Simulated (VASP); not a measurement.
**free-standing square Ni monolayer, spacing 2.778 A: magnetic anisotropy**

Aim: the energy of free-standing square Ni monolayer, spacing 2.778 A with the moments along several directions.

Method: PBE, spin-polarised from a ferromagnetic start (one magnetic atom a cell); plane waves and PAW (Ni), in the first sound run; inputs show where later runs differ, in VASP 6.6.1.

This is a report of a sequence of runs, with most program output left out.

### 1. The structure

The cell holds 1 atom: 1 Ni. Cell: a = 2.778 Å, b = 2.778 Å, c = 14.000 Å, α = 90.0°, β = 90.0°, γ = 90.0°. model lattice. Vacuum lies along c.

Coordinates:

```cif
data_structure
_symmetry_space_group_name_H-M 'P 1'
_symmetry_Int_Tables_number 1
_cell_length_a 2.7780
_cell_length_b 2.7780
_cell_length_c 14.0000
_cell_angle_alpha 90.000
_cell_angle_beta 90.000
_cell_angle_gamma 90.000
_cell_volume 108.04
loop_
_atom_site_label
_atom_site_type_symbol
_atom_site_fract_x
_atom_site_fract_y
_atom_site_fract_z
_atom_site_occupancy
Ni1 Ni 0.00000 0.00000 0.50000 1
```

### 2. Collinear ground state

The anisotropy comes from spin-orbit coupling, which is added later on top of this collinear state; its density is saved here.

INCAR reads:

```
SYSTEM = Ni
PREC = Normal
ENCUT = 350
EDIFF = 1E-07
NELM = 150
ISMEAR = 1
SIGMA = 0.1
LREAL = .FALSE.
ALGO = Normal
GGA = PE
NBANDS = 11
ISPIN = 2
MAGMOM = 1
LMAXMIX = 4
LORBIT = 11
LWAVE = .FALSE.
LCHARG = .TRUE.
KPAR = 4
AMIX = 0.2
BMIX = 1E-04
AMIX_MAG = 0.8
BMIX_MAG = 1E-04
LASPH = .TRUE.
```

POSCAR reads:

```
Ni
1.0
    2.7780000000      0.0000000000      0.0000000000
    0.0000000000      2.7780000000      0.0000000000
    0.0000000000      0.0000000000     14.0000000000
Ni
1
Direct
    0.0000000000      0.0000000000      0.5000000000
```

KPOINTS reads:

```
Automatic mesh
0
Gamma
12 12 1
0 0 0
```

The projector-augmented-wave data sets are Ni (PBE family, release 64).

The run is started by

```bash
mpirun -np 4 vasp_std
```

Elapsed: 14 s, on 4 MPI ranks of AMD EPYC 7R43, shared host; peak memory 0.49 GiB; 52 s of CPU time.

The cell holds one magnetic atom, so no antiferromagnetic order fits into it.

This step gave:

| Item | Value |
| --- | --- |
| electronic cycles | 21 |
| electrons | 10 |
| free energy (TOTEN) | -3.081 eV |
| energy at zero smearing | -3.081 eV |
| Fermi energy | -3.408 eV |
| moment of the cell, from the last line of the log | 0.958 μB |
| labelled metallic, from the levels on this mesh | yes |

Spin moment in the PAW sphere by atom:

| atom | spin moment in the PAW sphere (μB) |
| --- | --- |
| Ni1 | 0.995 |

Spin density in the ca plane at fractional y = 0.000, with atoms of Ni within 0.2 Å of it.

Values in units of 1e-1 e/Å³, 5 rows by 16 columns, each cell a mean:
```
0.0 0.0 0.0 0.0 0.0 0.0 0.0 3.4 5.5 0.0 0.0 0.0 0.0 0.0 0.0 0.0
0.0 0.0 0.0 0.0 0.0 0.0 0.0 0.2 0.2 0.0 0.0 0.0 0.0 0.0 0.0 0.0
0.0 0.0 0.0 0.0 0.0 0.0 0.0 0.0 0.0 0.0 0.0 0.0 0.0 0.0 0.0 0.0
0.0 0.0 0.0 0.0 0.0 0.0 0.0 0.8 1.1 0.0 0.0 0.0 0.0 0.0 0.0 0.0
0.0 0.0 0.0 0.0 0.0 0.0 0.0 4.7 8.1 0.0 0.0 0.0 0.0 0.0 0.0 0.0
```
Columns run along c (14.0 Å), rows up along a (2.8 Å). Atoms in or near the plane, at fractional coordinates: Ni at (0.50, 0.00).

Valence density in the ca plane at fractional y = 0.000, with atoms of Ni within 0.2 Å of it. It is the smooth field of the valence electrons, not physical close to the nuclei.

Ten steps, logarithmic in the rise over the least value, from '0' (0 e/Å³) to '9' (12 e/Å³), each cell a mean:
```
0000000000000000126897410000000000000000
0000000000000000013665210000000000000000
0000000000000000012232100000000000000000
0000000000000000001121100000000000000000
0000000000000000011222100000000000000000
0000000000000000012453210000000000000000
0000000000000000125786310000000000000000
0000000000000000136998520000000000000000
```
Columns run along c (14.0 Å), rows up along a (2.8 Å). Atoms in or near the plane, at fractional coordinates: Ni at (0.50, 0.00).

### 3. Spin-orbit coupling, axis 0×0×1

This step: PBE, spin-orbit coupling, spin-polarised from a ferromagnetic start (one magnetic atom a cell); plane waves and PAW (Ni) (VASP 6.6.1).

SAXIS turns the moments; symmetry is off, so that every direction uses the same k-points.

INCAR reads:

```
SYSTEM = Ni
PREC = Normal
ENCUT = 350
EDIFF = 1E-08
NELM = 150
ISMEAR = 1
SIGMA = 0.1
LREAL = .FALSE.
ALGO = Normal
GGA = PE
LNONCOLLINEAR = .TRUE.
MAGMOM = 0 0 0.995
NBANDS = 22
GGA_COMPAT = .FALSE.
LASPH = .TRUE.
LSORBIT = .TRUE.
LORBMOM = .TRUE.
ISYM = -1
LMAXMIX = 4
LORBIT = 11
LWAVE = .FALSE.
LCHARG = .FALSE.
KPAR = 4
AMIX = 0.2
BMIX = 1E-04
AMIX_MAG = 0.8
BMIX_MAG = 1E-04
SAXIS = 0 0 1
ICHARG = 11
ISIF = 0
```

POSCAR is that of step 2.

KPOINTS is that of step 2.

The run starts from files that an earlier step left in the folder.

The run is started by

```bash
mpirun -np 4 vasp_ncl
```

The job ended after 27 s (4 MPI ranks; peak memory 1.3 GiB).

Numbers from this step:

* electronic cycles: 8
* free energy (TOTEN): -3.094 eV
* energy at zero smearing: -3.094 eV
* Fermi energy: -3.399 eV
* moment of the cell, from the last line of the log: 0, 0, 0.9580 μB

Orbital moment by atom:

| atom | x (μB) | y (μB) | z (μB) | size |
| --- | --- | --- | --- | --- |
| Ni1 | 0.000 | 0.000 | 0.169 | 0.169 |

On-site spin-orbit energy by atom:

| atom | on-site spin-orbit energy (eV) |
| --- | --- |
| Ni1 | -0.0255 |

Spin moments are printed in the frame of SAXIS, so no table in Cartesian axes is made from them.

Energy at zero smearing: -3.09378 eV.

### 4. Spin-orbit coupling, axis 1×0×0

INCAR, as its differences from that of step 3:

```diff
@@ -27,3 +27,3 @@
 BMIX_MAG = 1E-04
-SAXIS = 0 0 1
+SAXIS = 1 0 0
 ICHARG = 11
```

POSCAR is that of step 3.

KPOINTS is that of step 3.

The run starts from files that an earlier step left in the folder.

The run is started by

```bash
mpirun -np 4 vasp_ncl
```

It took 31 s on 4 MPI ranks; peak memory 1.3 GiB; 2 min of CPU time.

Numbers from this step:

| Item | Value |
| --- | --- |
| free energy (TOTEN) | -3.095 eV |
| energy at zero smearing | -3.095 eV |
| Fermi energy | -3.400 eV |

Orbital moment by atom:

| atom | x (μB) | y (μB) | z (μB) | size |
| --- | --- | --- | --- | --- |
| Ni1 | 0.246 | 0.000 | 0.000 | 0.246 |

On-site spin-orbit energy by atom:

| atom | on-site spin-orbit energy (eV) |
| --- | --- |
| Ni1 | -0.0278 |

Spin moments are printed in the frame of SAXIS, so no table in Cartesian axes is made from them.

Energy at zero smearing: -3.09508 eV.

### 5. Summary

This step: magnetic anisotropy, PBE with spin-orbit coupling; plane waves and PAW (VASP 6.6.1).

Derived from the runs above.

This step gave:

```yaml
anisotropy_energy: 1.306 meV/magnetic atom
```

Anisotropy, by row:

| axis (Cartesian) | energy above the easiest (meV/magnetic atom) | orbital moment of the cell (μB) | sum of on-site spin-orbit energies (eV) |
| --- | --- | --- | --- |
| 0 0 1 | 1.306 | 0.169 | -0.02553 |
| 1 0 0 | 0 | 0.246 | -0.02784 |

### 6. Summary of results

```
anisotropy energy : 1.31 meV/magnetic atom
```

What this shows: The directions run span 1.306 meV a magnetic atom. The easiest of the directions run is (1 0 0). In a metal this k mesh leaves noise of 0.1 meV or more, so only larger differences count. Spin moments are printed in the frame of SAXIS, whose z axis is the direction run. The density was held from the collinear run (force theorem), which is less safe where spin-orbit coupling is strong.

[Lines on the potential files, build, host, timing and source positions are cut from VASP's logs without a mark.]

[Logs are printed without paths, hosts, clocks, repeated set-up lines and the standing remarks that a program may print on its own settings, such as how far it seeks lower states.]

[Hosts, paths, dates, database ids (printed as entryN), source tags and the programs' standing remarks are cut or masked in the printed files.]

[Runs that stopped without an error message from VASP are left out.]

[In band tables of VASP the shares of atoms and orbitals are scaled to a sum of 1 inside the atoms' spheres.]
